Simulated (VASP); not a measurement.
A convergence study with VASP on HgTe (zinc blende): one setting is varied, all else stays as given below, so the limit is that of these other settings. ε∞ is the independent-particle value, from transitions between bands only and without spin–orbit coupling. LDA makes HgTe a zero-gap semimetal, so ε∞ depends strongly on the k-mesh and smearing: the rows show convergence with the number of bands at a fixed mesh, not a converged dielectric constant of HgTe.

```
HgTe
1.0
    0.00000     3.23000     3.23000
    3.23000     0.00000     3.23000
    3.23000     3.23000     0.00000
Hg Te
1 1
Cartesian
  0.00000   0.00000   0.00000
  1.61500   1.61500   1.61500
```

Computed with LDA (Ceperley-Alder, Perdew-Zunger), VASP's LDA PAW potentials (set 64) (plane waves; VASP). The tightest run used: 550 eV cut-off, 6×6×6 Γ-centred mesh, Gaussian smearing of 0.050 eV, potentials Hg Te.

```csv
setting,mean ε∞,bands
NBANDS = 10,20.44,10
NBANDS = 11,21.91,11
NBANDS = 13,22.90,13
```

Problem. These are the cheaper rows. Estimate the results at NBANDS = 137, and how far the last row shown lies from them.

Solution. 
| quantity | tightest run | last row shown is off by |
|---|---|---|
| mean ε∞ | 23.38 | -0.47 |

VASP warned of too few bands at NBANDS = 10.

The compound is HgTe in the zinc blende structure. The cell was not relaxed at this level.
